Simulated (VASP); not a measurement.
## NiO (ferromagnetic, in the rock salt structure, space group Fm-3m): computed properties

These are PBEsol GGA, VASP's PBE PAW potentials (set 64) (plane waves; VASP) values and carry that method's errors.

For NiO, the space group comes out as Fm-3m (225) and the cell is a = 4.1040 Å, b = 4.1040 Å, c = 4.1040 Å, α = 90.00°, β = 90.00°, γ = 90.00°. The volume per atom is 8.64 Å³/atom and the band gap (over mesh and band path) is none (metal, semimetal or under 0.01 eV). The cell moment comes out as 1.22 μB and the density is 7.18 g/cm³.

```
CELL_PARAMETERS angstrom
      0.00000     2.05200     2.05200
      2.05200     0.00000     2.05200
      2.05200     2.05200     0.00000
ATOMIC_POSITIONS crystal
  Ni 0.00000 0.00000 0.00000
  O  0.50000 0.50000 0.50000
```
Starting moments (μB, in the order of the record's atoms Ni O): 0.8 0.1.

The moments were started parallel, and other spin orders were not tried in this run. Real NiO is an antiferromagnetic insulator, so the missing gap and the cell moment belong to the ferromagnetic state at this level, not to the ground state.

The structure was generated: NiO was put into the ideal rock salt type (Fm-3m), its known structure type. The cell was not relaxed at this level, so the lattice constant, volume and density are those of the cell put in, not predictions of PBEsol.
